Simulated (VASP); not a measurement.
```
O
1.0
    1.66364     0.96050     3.71115
   -1.66364     0.96050     3.71115
    0.00000    -1.92101     3.71115
O
2
Direct
  0.94506   0.94506   0.94506
  0.05494   0.05494   0.05494
```

These are r2SCAN meta-GGA, VASP's PBE PAW potentials (set 64) (plane waves; VASP 6.6.1) values and carry that method's errors. Settings: 520 eV cut-off, 11×11×11 Γ-centred mesh, tetrahedra with Blöchl corrections, potentials O.

The run has a spin-polarised start. Other spin orders were not tried in this run.

Question: What does the run give for the cell moment, energy per atom (σ→0), band gap (over mesh and band path) with the smallest direct gap where there is one?

Answer: 
The band gap (over mesh and band path) comes out as 2.32 eV. The smallest direct gap (over mesh and band path) is 2.39 eV and the cell moment comes out as 2.00 μB. The energy per atom (σ→0) comes out as -5.948 eV/atom.

Question: Give the moment on each site (PAW-sphere projection).

Answer: 
```
site  moment (μB)
----  -----------
O1           0.83
O2           0.83
```

The structure comes from a computed database's O entry (R-3m); how it stands against other phases isn't given here. It was relaxed first.
